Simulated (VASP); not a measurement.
GaSb (zinc blende): the mBJ gap over mesh and path against the volume, with the cell scaled uniformly; PBEsol's own equilibrium is at 28.496 Å³/atom. VASP (PAW), 400 eV cut-off, 12×12×12 Γ-centred mesh, Gaussian smearing of 0.050 eV, potentials Ga_d Sb. mBJ is a potential without an energy functional, so only the levels count. Spin–orbit coupling, which lowers the gap of GaSb noticeably, is not included.  Fit the value as a straight line in ln V.

```csv
V (Å³/atom),mBJ gap over mesh and path (eV)
25.077,1.118
25.932,1.189
26.786,1.142
27.641,1.077
28.496,0.891
29.351,0.675
```

Task: Fit the rows as the text says and predict the value at 30.206.

Result: The slope against ln V is -2.84 eV. It is not the deformation potential of any one transition: under compression the gap first rises and then falls, because the conduction-band minimum moves away from Γ, so a single straight line doesn't describe these rows. The line misses the rows by up to 0.126 and gives 0.715 at 30.206. The run gave 0.469, -0.246 from the line.

Left out are failed runs and those whose mesh is unfit for this quantity.

The compound is GaSb in the zinc blende structure.
